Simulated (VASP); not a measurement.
These are r2SCAN meta-GGA, VASP's PBE PAW potentials (set 64) (plane waves; VASP) values and carry that method's errors.

The input files of a VASP run:

File POSCAR:
```
InAs
1.0
  0.0000000000   2.8460329720   2.8460329720
  2.8460329720   0.0000000000   2.8460329720
  2.8460329720   2.8460329720   0.0000000000
In As
1 1
Direct
  0.0000000000   0.0000000000   0.0000000000
  0.2500000000   0.2500000000   0.2500000000
```

### KPOINTS
```
Automatic mesh
0
Gamma
8 8 8
0 0 0
```

INCAR:
```
! general
SYSTEM  = InAs
PREC    = Accurate
ENCUT   = 480   ! plane-wave cut-off (eV)
LREAL   = .FALSE.   ! projection in real space or not
LASPH   = .TRUE.   ! aspherical one-centre terms

! electronic loop
EDIFF   = 1E-7   ! SCF stop (eV)
NELM    = 100   ! most electronic steps
ALGO    = Normal   ! blocked Davidson
LMAXMIX = 4   ! l cut-off of mixed one-centre charges
LMIXTAU = .TRUE.

! smearing
ISMEAR  = 0   ! Gaussian
SIGMA   = 0.05

! functional
METAGGA = R2SCAN

! ions
IBRION  = 2   ! conjugate gradients
NSW     = 40   ! most ionic steps
ISIF    = 3   ! ions, shape and volume
EDIFFG  = -0.01   ! ionic stop
PSTRESS = 200

! output
LWAVE   = .FALSE.
LCHARG  = .FALSE.
```

POTCAR, in this order: In_d As (PBE.64 set). Program: vasp_std.

The run wrote:

OSZICAR:
```
       N       E                     dE             d eps       ncg     rms          rms(c)
DAV:   1     0.847545614812E+02    0.84755E+02   -0.86678E+03   759   0.153E+03
DAV:   2    -0.326150772670E+02   -0.11737E+03   -0.11389E+03   769   0.328E+02
DAV:   3    -0.406533433712E+02   -0.80383E+01   -0.80021E+01   999   0.929E+01
DAV:   4    -0.408459883166E+02   -0.19264E+00   -0.19257E+00   886   0.159E+01
DAV:   5    -0.408555710608E+02   -0.95827E-02   -0.95824E-02  1066   0.302E+00    0.844E+00
DAV:   6    -0.374827510903E+02    0.33728E+01   -0.19804E+00   929   0.409E+01    0.394E+00
DAV:   7    -0.375531997934E+02   -0.70449E-01   -0.63793E-01   894   0.128E+01    0.232E+00
DAV:   8    -0.374495876073E+02    0.10361E+00   -0.25688E-01   799   0.814E+00    0.102E+00
DAV:   9    -0.374528691484E+02   -0.32815E-02   -0.26868E-01   769   0.598E+00    0.533E-01
DAV:  10    -0.374180460559E+02    0.34823E-01   -0.62283E-02   754   0.289E+00    0.162E-01
DAV:  11    -0.374958704991E+02   -0.77824E-01   -0.41965E-02   754   0.234E+00    0.600E-02
DAV:  12    -0.374971147722E+02   -0.12443E-02   -0.13429E-03   967   0.411E-01    0.845E-02
DAV:  13    -0.374962506749E+02    0.86410E-03   -0.20150E-04   799   0.158E-01    0.938E-02
DAV:  14    -0.374974820891E+02   -0.12314E-02   -0.56084E-04   779   0.367E-01    0.818E-02
DAV:  15    -0.374978567723E+02   -0.37468E-03   -0.28782E-04   769   0.216E-01    0.189E-02
DAV:  16    -0.374978646784E+02   -0.79061E-05   -0.60075E-06   974   0.282E-02    0.150E-02
DAV:  17    -0.374978632892E+02    0.13893E-05   -0.41701E-07   815   0.948E-03    0.141E-02
DAV:  18    -0.374978648331E+02   -0.15440E-05   -0.17184E-06   789   0.225E-02    0.110E-02
DAV:  19    -0.374978660282E+02   -0.11951E-05   -0.39341E-06   940   0.446E-02    0.110E-02
DAV:  20    -0.374978659968E+02    0.31449E-07   -0.42726E-07   794   0.100E-02
   1 F= -.31742550E+02 E0= -.31742550E+02  d E =-.317425E+02
```

File OUTCAR:
```
------------------------ aborting loop because EDIFF is reached ----------------------------------------
  FORCE on cell =-STRESS in cart. coord.  units (eV):
  Direction    XX          YY          ZZ          XY          YZ          ZX
  --------------------------------------------------------------------------------------
  Total        5.7624574      5.7624574      5.7624574     -0.0000000      0.0000000     -0.0000000
  in kB      200.2481591    200.2481591    200.2481591     -0.0000000      0.0000000     -0.0000000
  external PRESSURE =       0.2481591 kB  Pullay stress =     200.0000000 kB
  volume of cell :       46.11
      direct lattice vectors                 reciprocal lattice vectors
     0.000000000  2.846032972  2.846032972    -0.175683137  0.175683137  0.175683137
     2.846032972  0.000000000  2.846032972     0.175683137 -0.175683137  0.175683137
     2.846032972  2.846032972  0.000000000     0.175683137  0.175683137 -0.175683137
  FREE ENERGIE OF THE ION-ELECTRON SYSTEM (eV)
  ---------------------------------------------------
  free  energy   TOTEN  =       -37.4978659968 eV

  energy  without entropy=      -37.4978659968  energy(sigma->0) =      -37.49786600
  enthalpy is  TOTEN    =       -31.7425497767 eV   P V=        5.7553162200

 reached required accuracy - stopping structural energy minimisation
```
(Selected blocks of OUTCAR.)

**OUTCAR**
```
 val. band max:        6.3451592178   @ k =   0.0000   0.0000   0.0000

 cond. band min:       7.5928874350   @ k =   0.0000   0.0000   0.0000


 Fermi energy:         6.6197164722

 k-point     1 :       0.0000    0.0000    0.0000
  band No.  band energies     occupation
      1      -9.0178      2.00000
      2      -9.0178      2.00000
      3      -9.0178      2.00000
      4      -8.7643      2.00000
      5      -8.7643      2.00000
      6      -7.3554      2.00000
      7       6.3452      2.00000
      8       6.3452      2.00000
      9       6.3452      2.00000
     10       7.5929      0.00000
     11      10.6507      0.00000
     12      10.6507      0.00000
     13      10.6507      0.00000

 k-point     2 :       0.1250    0.0000    0.0000
  band No.  band energies     occupation
      1      -9.0715      2.00000
      2      -9.0062      2.00000
      3      -9.0062      2.00000
      4      -8.7648      2.00000
      5      -8.7648      2.00000
      6      -7.1132      2.00000
      7       4.5406      2.00000
      8       6.0787      2.00000
      9       6.0787      2.00000
     10       8.5015      0.00000
     11      11.0140      0.00000
     12      11.0140      0.00000
     13      11.0213      0.00000

 k-point     3 :       0.2500    0.0000    0.0000
  band No.  band energies     occupation
      1      -9.1759      2.00000
      2      -8.9808      2.00000
      3      -8.9808      2.00000
      4      -8.7626      2.00000
      5      -8.7626      2.00000
      6      -6.4650      2.00000
      7       2.1898      2.00000
      8       5.5671      2.00000
      9       5.5671      2.00000
     10       8.4805      0.00000
     11      11.5122      0.00000
     12      11.5123      0.00000
     13      12.5381      0.00000

 k-point     4 :       0.3750    0.0000    0.0000
  band No.  band energies     occupation
      1      -9.2599      2.00000
      2      -8.9608      2.00000
      3      -8.9608      2.00000
...
```

Unless said otherwise, spin-orbit coupling is left out, though it shifts the bands of the heavy elements here.

The compound is InAs in the zinc blende structure. It was relaxed first under an external pressure of 20 GPa. Zinc blende is not the stable phase at this pressure, where real InAs has gone over to denser, metallic phases; the relaxation started from zinc blende and kept its symmetry, so the gap is that of a hypothetical compressed crystal.
